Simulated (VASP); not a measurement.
Method: r2SCAN meta-GGA, VASP's PBE PAW potentials (set 64) (plane waves; VASP). Each cell was relaxed at this level, without spin-orbit coupling.

Task: Which of these comes out without a gap?
A. BaF2, Fm-3m (225)
B. AgBr, Fm-3m (225)
C. TiSe2, P-3m1 (164)
D. CuCl, F-43m (216)

Result: C, TiSe2, P-3m1 (164). The others have gaps of 7.27 eV (BaF2, Fm-3m (225)), 1.24 eV (AgBr, Fm-3m (225)), 0.96 eV (CuCl, F-43m (216)).
